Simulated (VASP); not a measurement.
Given:

```
Zr2N2S
1.0
    3.63212     0.00000     0.00000
   -1.81606     3.14550     0.00000
    0.00000     0.00000     6.46005
Zr S N
2 1 2
Cartesian
  1.81606   1.04850   1.91114
  0.00000   2.09700   4.54891
  0.00000   0.00000   0.00000
  0.00000   2.09700   2.36225
  1.81606   1.04850   4.09780
```

All values below come from LDA (Ceperley-Alder, Perdew-Zunger), VASP's LDA PAW potentials (set 64) (plane waves; VASP 6.6.1). Settings: 400 eV cut-off, 5×5×3 Γ-centred mesh, Gaussian smearing of 0.010 eV, potentials Zr_sv S N.

Task: Give the energies of bands 12 to 23 at the high-symmetry points, in eV from the valence-band maximum.

Result: 
```json
[
 {"band": "12", "Γ": "-4.45", "M": "-5.18", "K": "-4.32", "A": "-4.77", "L": "-5.91", "H": "-5.05"},
 {"band": "13", "Γ": "-4.45", "M": "-4.73", "K": "-4.24", "A": "-4.65", "L": "-4.46", "H": "-5.05"},
 {"band": "14", "Γ": "-4.15", "M": "-4.28", "K": "-4.24", "A": "-4.65", "L": "-3.79", "H": "-4.31"},
 {"band": "15", "Γ": "-4.13", "M": "-3.73", "K": "-3.72", "A": "-3.90", "L": "-3.62", "H": "-3.77"},
 {"band": "16", "Γ": "-4.08", "M": "-3.19", "K": "-3.57", "A": "-3.90", "L": "-3.03", "H": "-2.82"},
 {"band": "17", "Γ": "-4.08", "M": "-2.11", "K": "-3.57", "A": "-2.46", "L": "-2.70", "H": "-2.82"},
 {"band": "18", "Γ": "-0.94", "M": "-2.10", "K": "-2.30", "A": "-1.28", "L": "-2.29", "H": "-1.74"},
 {"band": "19", "Γ": "-0.94", "M": "-1.62", "K": "-2.30", "A": "-0.72", "L": "-1.61", "H": "-1.74"},
 {"band": "20", "Γ": "0.00", "M": "-1.56", "K": "-1.03", "A": "-0.72", "L": "-1.01", "H": "-1.12"},
 {"band": "21", "Γ": "1.64", "M": "2.04", "K": "0.52", "A": "2.18", "L": "2.31", "H": "1.29"},
 {"band": "22", "Γ": "1.64", "M": "2.75", "K": "2.36", "A": "2.18", "L": "2.66", "H": "1.47"},
 {"band": "23", "Γ": "2.04", "M": "2.77", "K": "3.51", "A": "2.32", "L": "2.67", "H": "2.83"}
]
```

The gap is indirect, 0.52 eV, from the valence maximum at Γ to the conduction minimum at K.

The structure comes from a computed database's Zr2SN2 entry (P-3m1); how it stands against other phases isn't given here. The cell was not relaxed at this level.
